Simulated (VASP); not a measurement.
Computed with PBEsol GGA, VASP's PBE PAW potentials (set 64) (plane waves; VASP).

VASP ran on this input.

**POSCAR**
```
WO3
3.8082370
  1.0000000686   0.0000000000   0.0000000000
  0.0000000000   1.0000000686   0.0000000000
  0.0000000000   0.0000000000   1.0000000686
W O
1 3
direct
  0.0000000000   0.0000000000   0.0000000000
  0.0000000000   0.0000000000   0.5000000000
  0.5000000000   0.0000000000   0.0000000000
  0.0000000000   0.5000000000   0.0000000000
```

### INCAR
```
LMAXMIX = 6   ! l cut-off of mixed one-centre charges
ISMEAR = 0   ! Gaussian
EDIFF = 1E-8   ! SCF stop (eV)
LCHARG = .False.
PREC = Accurate
LEPSILON = .True.
LASPH = .True.   ! aspherical one-centre terms
ENCUT = 520
SIGMA = 0.01   ! width (eV)
LREAL = .False.   ! projection in real space or not
NELM = 100
IBRION = 8   ! DFPT with symmetry
GGA = PS
ALGO = Normal
LWAVE = .False.
SYSTEM = WO3
NSW = 1
```

KPOINTS:
```
Automatic mesh
0
Gamma
10 10 10
0 0 0
```

POTCAR, in this order: W_sv O (PBE.64 set). Program: vasp_std.

What VASP printed:

**OUTCAR**
```


 HEAD OF MICROSCOPIC STATIC DIELECTRIC TENSOR (INDEPENDENT PARTICLE, excluding Hartree and local field effects)
 ------------------------------------------------------
           9.723808    -0.000000     0.000000
           0.000000     9.723808    -0.000000
          -0.000000     0.000000     9.723808
 ------------------------------------------------------

 MACROSCOPIC STATIC DIELECTRIC TENSOR (including local field effects in DFT)
 ------------------------------------------------------
           9.563505    -0.000000    -0.000000
          -0.000000     9.563505     0.000000
          -0.000000     0.000000     9.563505
 ------------------------------------------------------

 PIEZOELECTRIC TENSOR (including local field effects)  for field in x, y, z        (e  Angst)
          XX          YY          ZZ          XY          YZ          ZX
  --------------------------------------------------------------------------------
  x     0.00000     0.00000     0.00000     0.00000     0.00000     0.00000
  y     0.00000     0.00000     0.00000     0.00000     0.00000     0.00000
  z     0.00000     0.00000     0.00000     0.00000     0.00000     0.00000

 PIEZOELECTRIC TENSOR (including local field effects)  for field in x, y, z        (C/m^2)
          XX          YY          ZZ          XY          YZ          ZX
  --------------------------------------------------------------------------------
  x     0.00000     0.00000     0.00000     0.00000     0.00000     0.00000
  y     0.00000     0.00000     0.00000     0.00000     0.00000     0.00000
  z     0.00000     0.00000     0.00000     0.00000     0.00000     0.00000

 BORN EFFECTIVE CHARGES (including local field effects) (in |e|, cummulative output)
 ---------------------------------------------------------------------------------
 ion    1
    1    13.38770     0.00000    -0.00000
    2     0.00000    13.38770     0.00000
    3    -0.00000    -0.00000    13.38770
 ion    2
    1    -1.77897     0.00000    -0.00000
    2    -0.00000    -1.77897     0.00000
    3     0.00000     0.00000    -9.82976
 ion    3
    1    -9.82976    -0.00000     0.00000
    2     0.00000    -1.77897     0.00000
    3    -0.00000     0.00000    -1.77897
 ion    4
    1    -1.77897     0.00000     0.00000
    2     0.00000    -9.82976     0.00000
    3     0.00000     0.00000    -1.77897

   1 f  =   17.464118 THz   109.730292 2PiTHz  582.540283 cm-1    72.225757 meV

   2 f  =   17.464118 THz   109.730292 2PiTHz  582.540283 cm-1    72.225757 meV

   3 f  =   17.464118 THz   109.730292 2PiTHz  582.540283 cm-1    72.225757 meV

   4 f  =    6.904733 THz    43.383718 2PiTHz  230.317107 cm-1    28.555669 meV

   5 f  =    6.904733 THz    43.383718 2PiTHz  230.317107 cm-1    28.555669 meV

   6 f  =    6.904733 THz    43.383718 2PiTHz  230.317107 cm-1    28.555669 meV

   7 f  =    0.005648 THz     0.035488 2PiTHz    0.188402 cm-1     0.023359 meV

   8 f  =    0.005648 THz     0.035488 2PiTHz    0.188402 cm-1     0.023359 meV

   9 f  =    0.005648 THz     0.035488 2PiTHz    0.188402 cm-1     0.023359 meV

  10 f/i=    7.484638 THz    47.027366 2PiTHz  249.660644 cm-1    30.953961 meV

  11 f/i=    7.484638 THz    47.027366 2PiTHz  249.660644 cm-1    30.953961 meV

  12 f/i=    7.484638 THz    47.027366 2PiTHz  249.660644 cm-1    30.953961 meV

 MACROSCOPIC STATIC DIELECTRIC TENSOR IONIC CONTRIBUTION
 ------------------------------------------------------
           5.808749    -0.000000     0.000000
          -0.000000     5.808749     0.000000
           0.000000     0.000000     5.808749
 ------------------------------------------------------

 ELASTIC MODULI CONTR FROM IONIC RELAXATION (kBar)
 Direction    XX          YY          ZZ          XY          YZ          ZX
 --------------------------------------------------------------------------------
 XX           0.0000      0.0000      0.0000      0.0000      0.0000      0.0000
 YY           0.0000      0.0000      0.0000      0.0000      0.0000      0.0000
 ZZ           0.0000      0.0000      0.0000      0.0000      0.0000      0.0000
 XY           0.0000      0.0000      0.0000      0.0000      0.0000      0.0000
 YZ           0.0000      0.0000      0.0000      0.0000      0.0000      0.0000
 ZX           0.0000      0.0000      0.0000      0.0000      0.0000      0.0000
 --------------------------------------------------------------------------------

 PIEZOELECTRIC TENSOR IONIC CONTR  for field in x, y, z        (C/m^2)
          XX          YY          ZZ          XY          YZ          ZX
  --------------------------------------------------------------------------------
  x     0.00000     0.00000     0.00000     0.00000     0.00000     0.00000
  y     0.00000     0.00000     0.00000     0.00000     0.00000     0.00000
  z     0.00000     0.00000     0.00000     0.00000     0.00000     0.00000
```
(Selected blocks of OUTCAR.)

The dielectric response may not be converged in the k-mesh; for small gaps it tends to come out too large.

The structure comes from a computed database's WO3 entry (Pm-3m); how it stands against other phases isn't given here. It was relaxed first.
